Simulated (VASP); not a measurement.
# KH in VASP 6.6.1, relaxation

INCAR

```
PREC = Accurate
METAGGA = M06L
EDIFF = 1E-7
SIGMA = 0.02
ENCUT = 600
LWAVE = .FALSE.
LREAL = .FALSE.
LCHARG = .FALSE.
NELM = 120
NSW = 40
LASPH = .TRUE.
EDIFFG = -5E-3
NBANDS = 12
ISMEAR = -1
IBRION = 2
ISIF = 3
```

KPOINTS

```
KPOINTS created by Atomic Simulation Environment
0
Gamma
6 6 6
0 0 0
```

POSCAR

```
K  H
 1.0000000000000000
     0.0000000000000000    3.1042287845254091    3.1042287845254091
     3.1042287845254091    0.0000000000000000    3.1042287845254091
     3.1042287845254091    3.1042287845254091    0.0000000000000000
 K   H
   1   1
Cartesian
  0.0000000000000000 -0.0000000000000000 -0.0000000000000000
  1.5521143922627045  1.5521143922627045  1.5521143922627045
```

The recommended PBE PAW datasets give the neutral cell 10 valence electrons.

Command

```
mpirun -np 1 vasp_std
```

OSZICAR

```
N       E                     dE             d eps       ncg     rms          rms(c)
DAV:   1    -0.246914038029E+13   -0.24691E+13   -0.21581E+13   448   0.327E+11
DAV:   2    -0.433155971694E+13   -0.18624E+13   -0.18452E+13   684   0.117E+12
DAV:   3    -0.468264094896E+13   -0.35108E+12   -0.34349E+12   768   0.555E+11
DAV:   4    -0.474611223371E+13   -0.63471E+11   -0.56746E+11   764   0.195E+11
DAV:   5    -0.476343768212E+13   -0.17325E+11   -0.16492E+11   768   0.114E+11    0.520E+01
DAV:   6     0.137985793367E+04    0.47634E+13   -0.31561E+04   768   0.729E+02    0.952E+03
DAV:   7     0.524303234860E+02   -0.13274E+04   -0.93128E+03   552   0.114E+03    0.108E+03
DAV:   8    -0.112381774993E+05   -0.11291E+05   -0.10499E+05   768   0.462E+02    0.103E+02
DAV:   9     0.245627088837E+03    0.11484E+05   -0.19746E+04   512   0.118E+03    0.776E+03
DAV:  10    -0.430222382037E+03   -0.67585E+03   -0.64747E+03   684   0.554E+02    0.605E+01
...
DAV: 112    -0.862447645941E+05    0.19170E+06   -0.15736E+07   512   0.808E+05    0.174E+03
DAV: 113    -0.105585389289E+05    0.75686E+05   -0.69082E+05   384   0.148E+05    0.795E+03
DAV: 114     0.443064575177E+03    0.11002E+05   -0.53429E+05   392   0.137E+05    0.486E+01
DAV: 115    -0.563778717670E+03   -0.10068E+04   -0.32073E+03   588   0.298E+03    0.443E+01
DAV: 116    -0.152041045552E+03    0.41174E+03   -0.36033E+03   680   0.401E+02    0.370E+02
DAV: 117     0.622824051245E+02    0.21432E+03   -0.36438E+05   452   0.169E+05    0.365E+01
DAV: 118    -0.344143488582E+04   -0.35037E+04   -0.34006E+04   768   0.319E+02    0.263E+02
DAV: 119    -0.411745747166E+03    0.30297E+04   -0.24250E+04   672   0.128E+03    0.694E+01
DAV: 120    -0.192271447065E+04   -0.15110E+04   -0.71382E+03   560   0.669E+02
   1 F= -.19227145E+04 E0= -.19227130E+04  d E =-.192271E+04
```

Standard output (part)

```
...
 POSCAR, INCAR and KPOINTS ok, starting setup
 WAVECAR not read
 entering main loop
 the old and the new charge density differ
    0.443E+01
 the old and the new charge density differ
 old charge density:     9.99857 new    9.99997
    0.370E+02
|     The electronic self-consistency was not achieved in the given           |
|     number of steps (NELM). The forces and other quantities evaluated       |
|     might not be reliable so examine the results carefully. If you find     |
|     spurious results, we suggest increasing NELM, if you were close to      |
|     convergence or switching to a different ALGO or adjusting the           |
|     density mixing parameters otherwise.                                    |
 curvature:   0.00 expect dE= 0.000E+00 dE for cont linesearch  0.000E+00
 search vector abs. value=  0.178E+07
 bond charge predicted
|     EEEEEEE  RRRRRR   RRRRRR   OOOOOOO  RRRRRR      ###     ###     ###     |
|     E        R     R  R     R  O     O  R     R     ###     ###     ###     |
|     E        R     R  R     R  O     O  R     R     ###     ###     ###     |
|     EEEEE    RRRRRR   RRRRRR   O     O  RRRRRR       #       #       #      |
|     E        R    R   R    R   O     O  R    R      ###     ###     ###     |
|     EEEEEEE  R     R  R     R  OOOOOOO  R     R     ###     ###     ###     |
|     Orbital orthonormalization failed in the inversion of matrix            |
|     LAPACK: Routine ZPOTRF failed! kpoint: 1 spin: 1                        |
|     Possible solutions for this issue are:                                  |
|     - Please check whether the atoms are too close to each other.           |
|     - Decreasing POTIM might help during relaxations or MDs.                |
|     - Deleting CHGCAR or WAVECAR if incompatible with the structure.        |
|     - Try calculating without symmetrizing (ISYM = 0 or ISYM = -1).         |
|       ---->  I REFUSE TO CONTINUE WITH THIS SICK JOB ... BYE!!! <----       |
```

VASP stopped with an error.

The run took about 4.1 min on one core of a shared host (Intel Xeon 6975P-C) and held 0.21 GiB at most.
